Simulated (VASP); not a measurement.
The cell holds one NaF (rock salt) (110) slab, with vacuum along c, ions free to move until forces fall under 0.03 eV/Å, no reconstruction beyond this cell, dipole correction on. Ionisation potential and electron affinity count from the cell's own band edges, surface states included.

Consider the following.

```
NaF
1.0
    3.31960     0.00000     0.00000
    0.00000     4.69462     0.00000
    0.00000     0.00000    31.80733
Na F
10 10
Cartesian
  0.00000   0.00000   8.51305
  1.65980   2.34731  10.02264
  0.00000   0.00000  11.75881
  1.65980   2.34731  13.40760
  0.00000   0.00000  15.07433
  1.65980   2.34731  16.73301
  0.00000   0.00000  18.39974
  1.65980   2.34731  20.04852
  0.00000   0.00000  21.78469
  1.65980   2.34731  23.29428
  1.65980   0.00000  10.04804
  0.00000   2.34731   8.46633
  1.65980   0.00000  13.40887
  0.00000   2.34731  11.75432
  1.65980   0.00000  16.73575
  0.00000   2.34731  15.07159
  1.65980   0.00000  20.05301
  0.00000   2.34731  18.39846
  1.65980   0.00000  23.34101
  0.00000   2.34731  21.75929
```

Calculation: PBE GGA, VASP's PBE PAW potentials (set 64) (plane waves; VASP 6.6.1). Numerical set-up: 450 eV cut-off, 6×4×1 Γ-centred mesh, Gaussian smearing of 0.050 eV, potentials Na_pv F.

Slab and bulk use different k-meshes, so the surface energy is good to a few per cent at best.

Problem. Predict its surface energy, ionisation potential, electron affinity, band gap (on the k-mesh).

Solution. 
surface energy: 0.61 J/m²
ionisation potential: 6.21 eV
electron affinity: 1.35 eV
band gap (on the k-mesh): 4.85 eV

The cell is a thin slab with vacuum, built from NaF (rock salt): (110) face.
